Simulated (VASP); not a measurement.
# SnI2 (Fm-3m) in VASP: a series of runs, part 2 of 2

VASP 6.6.1. The steps go on from the part before.

### Step 3. Single point, PBE

INCAR reads:

```
SYSTEM = SnI2
PREC = Accurate
ENCUT = 500
EDIFF = 1E-6
ISMEAR = 0
SIGMA = 0.01
LREAL = .FALSE.
LASPH = .TRUE.
NELM = 120
ALGO = Normal
ISIF = 2
LWAVE = .FALSE.
LCHARG = .FALSE.
GGA = PE
NBANDS = 21
GGA_COMPAT = .FALSE.
```

KPOINTS reads:

```
regular mesh
0
G
  2 2 2
  0 0 0
```

POSCAR reads:

```
SnI2
1.0
    0.0000000000      3.9144023984      3.9144023984
    3.9144023984      0.0000000000      3.9144023984
    3.9144023984      3.9144023984      0.0000000000
Sn I
1 2
Direct
    0.0000000000      0.0000000000      0.0000000000
    0.2500000000      0.2500000000      0.2500000000
    0.7500000000      0.7500000000      0.7500000000
```

Potentials or basis: VASP PAW PBE potentials, release 64 (Sn_d, I).

The run is started by

```bash
> cat potpaw_PBE.64/Sn_d/POTCAR potpaw_PBE.64/I/POTCAR > POTCAR
> mpirun -np 1 vasp_std > vasp.out
```

OUTCAR:

```text
SYSTEM = SnI2
   PREC = Accurate
   ENCUT = 500
   EDIFF = 1E-6
   ISMEAR = 0
   LREAL = .FALSE.
   LASPH = .TRUE.
   NELM = 120
   ISIF = 2
   GGA = PE

 ion  position               nearest neighbor table
   1  0.000  0.000  0.000-   3 3.39   3 3.39   3 3.39   2 3.39   3 3.39   2 3.39   2 3.39   2 3.39

   2  0.250  0.250  0.250-   1 3.39   1 3.39   1 3.39   1 3.39
   3  0.750  0.750  0.750-   1 3.39   1 3.39   1 3.39   1 3.39

  LATTYP: Found a face centered cubic cell.
 ALAT       =     7.8288047968

  Lattice vectors:

 A1 = (   0.0000000000,   3.9144023984,   3.9144023984)
 A2 = (   3.9144023984,   0.0000000000,   3.9144023984)
 A3 = (   3.9144023984,   3.9144023984,   0.0000000000)

Analysis of symmetry for initial positions (statically):
=====================================================================
 Subroutine PRICEL returns:
 Original cell was already a primitive cell.

 Routine SETGRP: Setting up the symmetry group for a
 face centered cubic supercell.

 Subroutine GETGRP returns: Found 48 space group operations
 (whereof 48 operations were pure point group operations)
 out of a pool of 48 trial point group operations.

The static configuration has the point symmetry O_h .

Analysis of symmetry for dynamics (positions and initial velocities):
=====================================================================
 Subroutine PRICEL returns:
 Original cell was already a primitive cell.

 Routine SETGRP: Setting up the symmetry group for a
 face centered cubic supercell.

 Subroutine GETGRP returns: Found 48 space group operations
 (whereof 48 operations were pure point group operations)
 out of a pool of 48 trial point group operations.

The dynamic configuration has the point symmetry O_h .

 Subroutine INISYM returns: Found 48 space group operations
 (whereof 48 operations are pure point group operations),
 and found     1 'primitive' translations

----------------------------------------------------------------------------------------

                                     Primitive cell

  volume of cell :     119.9572

  direct lattice vectors                    reciprocal lattice vectors
     0.000000000  3.914402398  3.914402398    -0.127733419  0.127733419  0.127733419
     3.914402398  0.000000000  3.914402398     0.127733419 -0.127733419  0.127733419
     3.914402398  3.914402398  0.000000000     0.127733419  0.127733419 -0.127733419

  length of vectors
     5.535800960  5.535800960  5.535800960     0.221240771  0.221240771  0.221240771

  position of ions in fractional coordinates (direct lattice)
     0.000000000  0.000000000  0.000000000
     0.250000000  0.250000000  0.250000000
     0.750000000  0.750000000  0.750000000

  ion indices of the primitive-cell ions
   primitive index   ion index
                 1           1
                 2           2
                 3           3

----------------------------------------------------------------------------------------

 KPOINTS: regular mesh

Automatic generation of k-mesh.
 Grid dimensions read from file:
 generate k-points for:    2    2    2

 Generating k-lattice:

  Cartesian coordinates                     Fractional coordinates (reciprocal lattice)
    -0.063866709  0.063866709  0.063866709     0.500000000  0.000000000  0.000000000
     0.063866709 -0.063866709  0.063866709     0.000000000  0.500000000  0.000000000
     0.063866709  0.063866709 -0.063866709     0.000000000  0.000000000  0.500000000

  Length of vectors
     0.110620385  0.110620385  0.110620385

  Shift w.r.t. Gamma in fractional coordinates (k-lattice)
     0.000000000  0.000000000  0.000000000

 Subroutine IBZKPT returns following result:
 ===========================================

 Found      3 irreducible k-points:

 Following reciprocal coordinates:
            Coordinates               Weight
  0.000000  0.000000  0.000000      1.000000
  0.500000  0.000000  0.000000      4.000000
  0.500000  0.500000  0.000000      3.000000
   k-points           NKPTS =      3   k-points in BZ     NKDIM =      3   number of bands    NBANDS=     21
   number of dos      NEDOS =    301   number of ions     NIONS =      3
   total plane-waves  NPLWV =  64000
   dimension x,y,z NGX =    40 NGY =   40 NGZ =   40
   dimension x,y,z NGXF=    80 NGYF=   80 NGZF=   80
   ions per type =               1   2
   NGX,Y,Z   is equivalent  to a cutoff of  12.01, 12.01, 12.01 a.u.
   NGXF,Y,Z  is equivalent  to a cutoff of  24.02, 24.02, 24.02 a.u.
 SYSTEM =  SnI2
   PREC   = accura    normal or accurate (medium, high low for compatibility)
   ISTART =      0    job   : 0-new  1-cont  2-samecut
   ICHARG =      2    charge: 1-file 2-atom 10-const
   ISPIN  =      1    spin polarized calculation?
   LNONCOLLINEAR =      F non collinear calculations
   LSORBIT =      F    spin-orbit coupling
   LASPH  =      T    aspherical Exc in radial PAW
   ENCUT  =  500.0 eV  36.75 Ry    6.06 a.u.  10.09 10.09 10.09*2*pi/ulx,y,z
   NELM   =    120;   NELMIN=  2; NELMDL= -5     # of ELM steps
   EDIFF  = 0.1E-05   stopping-criterion for ELM
   LREAL  =      F    real-space projection
   EDIFFG = 0.1E-04   stopping-criterion for IOM
   NSW    =      0    number of steps for IOM
   IBRION =     -1    ionic relax: 0-MD 1-quasi-New 2-CG
   NFREE  =      0    steps in history (QN), initial steepest desc. (CG)
   ISIF   =      2    stress and relaxation
   ISYM   =      2    0-nonsym 1-usesym 2-fastsym
   POTIM  = 0.5000    time-step for ionic-motion
   TEBEG  =    0.0;   TEEND  =   0.0 temperature during run
   PSTRESS=    0.0 pullay stress
   NELECT =      28.0000    total number of electrons
   NUPDOWN=      -1.0000    fix difference up-down
   EMIN   =  10.00;   EMAX   =-10.00  energy-range for DOS
   EFERMI =   0.00;   METHOD = LEGACY
   ISMEAR =     0;   SIGMA  =   0.01  broadening in eV -4-tet -1-fermi 0-gaus
   EFERMI_NEDOS =   21; number of points for ismear=-14 and -15
   IALGO  =     38    algorithm
   IMIX   =      4    mixing-type and parameters
     AMIX     =   0.40;   BMIX     =  1.00
     AMIX_MAG =   1.60;   BMIX_MAG =  1.00
  volume/ion in A,a.u.               =      39.99       269.84
  Fermi-wavevector in a.u.,A,eV,Ry     =   1.007980  1.904807 13.823849  1.016024
  Thomas-Fermi vector in A             =   2.140819
   LORBIT       =      0    0 simple, 1 ext, 2 COOP (PROOUT), +10 PAW based schemes
   GGA     = PE    functional components
   LHFCALC =     F    Hartree Fock is set to
   AEXX    =    0.0000 exact exchange contribution
   IVDW    =     0    specifies the selected vdW correction
   LEPSILON=     F    determine dielectric tensor
   LRPA    =     F    only Hartree local field effects (RPA)
 non-spin polarized calculation
 Gauss-broadening in eV      SIGMA  =   0.01
  energy-cutoff  :      500.00
  volume of cell :      119.96
 maximum number of plane-waves:      3071
   NGX = 21   NGY = 21   NGZ = 21

 number of electron      28.0000009 magnetization

 Free energy of the ion-electron system (eV)
  ---------------------------------------------------
  ext. energy  EPLUGINS =         0.00000000
  ---------------------------------------------------
  free energy    TOTEN  =        -7.96328831 eV

  energy without entropy =       -7.96328831  energy(sigma->0) =       -7.96328831

 E-fermi :   3.4343     XC(G=0):  -8.2441

 val. band max:        3.3283062756   @ k =   0.5000   0.5000   0.0000
 cond. band min:       5.0115469156   @ k =   0.5000   0.5000   0.0000
 fundamental gap:      1.6832406400
 Fermi energy:         3.4343020355

 k-point     1 :       0.0000    0.0000    0.0000
  band No.  band energies     occupation
      1     -18.0992      2.00000
      2     -18.0992      2.00000
      3     -18.0966      2.00000
      4     -18.0966      2.00000
      5     -18.0966      2.00000
      6      -9.0930      2.00000
[... 13 lines left out ...]
     20       9.2496      0.00000
     21      13.3711      0.00000

 k-point     2 :       0.5000    0.0000    0.0000
  band No.  band energies     occupation
      1     -18.0992      2.00000
      2     -18.0992      2.00000
      3     -18.0975      2.00000
      4     -18.0960      2.00000
      5     -18.0960      2.00000
      6      -8.4204      2.00000
[... 13 lines left out ...]
     20      10.2292      0.00000
     21      12.2131      0.00000

 k-point     3 :       0.5000    0.5000    0.0000
  band No.  band energies     occupation
      1     -18.0994      2.00000
      2     -18.0989      2.00000
      3     -18.0983      2.00000
      4     -18.0956      2.00000
      5     -18.0956      2.00000
      6      -8.5419      2.00000
[... 13 lines left out ...]
     20      10.5494      0.00000
     21      12.3397      0.00000

------------------------ aborting loop because EDIFF is reached ----------------------------------------

  FORCE on cell =-STRESS in cart. coord.  units (eV):
  Direction    XX          YY          ZZ          XY          YZ          ZX
  --------------------------------------------------------------------------------------
  -------------------------------------------------------------------------------------
  Total        0.3569111      0.3569111      0.3569111      0.0000000      0.0000000      0.0000000
  in kB        4.7669893      4.7669893      4.7669893      0.0000000      0.0000000      0.0000000
  external PRESSURE =       4.7669893 kB  Pullay stress =       0.0000000 kB

 VOLUME and BASIS-vectors are now :
 -----------------------------------------------------------------------------
  energy-cutoff  :      500.00
  volume of cell :      119.96
      direct lattice vectors                 reciprocal lattice vectors
     0.000000000  3.914402398  3.914402398    -0.127733419  0.127733419  0.127733419
     3.914402398  0.000000000  3.914402398     0.127733419 -0.127733419  0.127733419
     3.914402398  3.914402398  0.000000000     0.127733419  0.127733419 -0.127733419

 POSITION                                       TOTAL-FORCE (eV/Angst)
 -----------------------------------------------------------------------------------
      0.00000      0.00000      0.00000         0.000000      0.000000      0.000000
      1.95720      1.95720      1.95720         0.000000      0.000000      0.000000
      5.87160      5.87160      5.87160        -0.000000     -0.000000     -0.000000
 -----------------------------------------------------------------------------------
    total drift:                               -0.000000      0.000000      0.000000

  FREE ENERGIE OF THE ION-ELECTRON SYSTEM (eV)
  ---------------------------------------------------
  free  energy   TOTEN  =        -7.9632883068 eV

  energy  without entropy=       -7.9632883068  energy(sigma->0) =       -7.96328831
```

OSZICAR:

```text
N       E                     dE             d eps       ncg     rms          rms(c)
DAV:   1     0.211685353489E+03    0.21169E+03   -0.11891E+04   131   0.128E+03
DAV:   2     0.155697929174E+02   -0.19612E+03   -0.18820E+03   147   0.340E+02
DAV:   3    -0.725067276140E+01   -0.22820E+02   -0.22584E+02   146   0.105E+02
DAV:   4    -0.823454852582E+01   -0.98388E+00   -0.98256E+00   136   0.238E+01
DAV:   5    -0.827673220071E+01   -0.42184E-01   -0.42179E-01   172   0.501E+00    0.351E+00
DAV:   6    -0.798225911544E+01    0.29447E+00   -0.62394E-01   136   0.411E+00    0.218E+00
DAV:   7    -0.796077716658E+01    0.21482E-01   -0.26291E-01   146   0.202E+00    0.103E+00
DAV:   8    -0.796319378454E+01   -0.24166E-02   -0.31398E-02   141   0.130E+00    0.320E-01
DAV:   9    -0.796330041096E+01   -0.10663E-03   -0.69066E-03   146   0.494E-01    0.948E-02
DAV:  10    -0.796323916328E+01    0.61248E-04   -0.10844E-03   141   0.205E-01    0.416E-02
DAV:  11    -0.796328725581E+01   -0.48093E-04   -0.14780E-04   154   0.700E-02    0.278E-02
DAV:  12    -0.796328847727E+01   -0.12215E-05   -0.12184E-05   136   0.207E-02    0.138E-02
DAV:  13    -0.796328830677E+01    0.17050E-06   -0.14732E-06   122   0.793E-03
   1 F= -.79632883E+01 E0= -.79632883E+01  d E =-.340433E-51
```

It took 8.4 s on 1 thread of Intel Xeon (Emerald Rapids), shared host; peak memory 0.23 GiB.

What came out:

| Property | Result |
| --- | --- |
| Free energy | -7.9633 eV |
| Pressure | 0.5 GPa |
| Band gap on the k mesh | 1.68 eV |

Levels at points of the mesh, in eV from the valence-band top:
```csv
k point,band 12,band 13,band 14,band 15,band 16,band 17
"(0.00, 0.00, 0.00)",-1.33,-1.33,-1.33,1.73,1.73,1.73
"(0.50, 0.00, 0.00)",-1.75,-1.75,-0.28,2.87,2.87,3.48
"(0.50, 0.50, 0.00)",-0.35,-0.35,0.00,1.68,3.61,3.61
```

Caveat: the k points lie up to 0.70 Å⁻¹ apart; the structure was generated, so it needn't be the stable form of SnI2; spin-orbit coupling is left out, which moves the levels of the heavy elements. A k mesh can miss the band edges.
